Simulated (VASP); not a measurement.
MnSe (zincblende type): single point with r2SCAN

The system is MnSe (zincblende type).

```
CELL_PARAMETERS angstrom
0.00000 2.96045 2.96045
2.96045 0.00000 2.96045
2.96045 2.96045 0.00000
ATOMIC_POSITIONS crystal
Mn 0.00000 0.00000 0.00000
Se 0.25000 0.25000 0.25000
```

```yaml
Program: VASP 6.6.1
Task: single point
Functional: r2SCAN
Potentials_or_basis: VASP PAW PBE potentials, release 64 (Mn_pv, Se)
Cutoff: 520 eV
k_mesh: 13 × 13 × 13
Occupations: fermi-dirac, width 0.05 eV
Spin: collinear spin, ferromagnetic start
Starting_moments: "[3.0, 0.0] μB"
Dipole_correction: no
Further_INCAR_settings: ALGO = Normal; EDIFF = 1e-06; NBANDS = 20
```

```yaml
Pressure: 0.2 GPa
Band_gap_on_the_k_mesh: 0.82 eV, indirect (least direct gap 0.87 eV)
Net_moment: 5.00 μB per cell
Site_moments: Mn +4.49; Se +0.06 μB
Valence_electrons_inside_the_program's_atomic_spheres: Mn 11.32; Se 3.96
```

Levels at points of the mesh, in eV from the valence-band top:
Spin up:
```
           k point  band 9  band 10  band 11  band 12  band 13  band 14  band 15  band 16
(0.00, 0.00, 0.00)   -3.78     0.00     0.00     0.00     0.87     5.78     5.78     5.78
```
Spin down:
```tsv
k point	band 5	band 6	band 7	band 8	band 9	band 10
(0.00, 0.00, 0.00)	-2.75	-2.75	-2.75	1.77	1.77	2.16
```

Wall time 4.6 min on 1 thread of AMD EPYC 9R45 96-Core Processor (Zen 5), on a shared host, peak memory 0.27 GiB.

Caveat: the PAW data sets were made with another functional, which shifts forces and pressure a little; a cell with one magnetic atom can't hold antiferromagnetic order, which such compounds often take. A k mesh can miss the band edges.
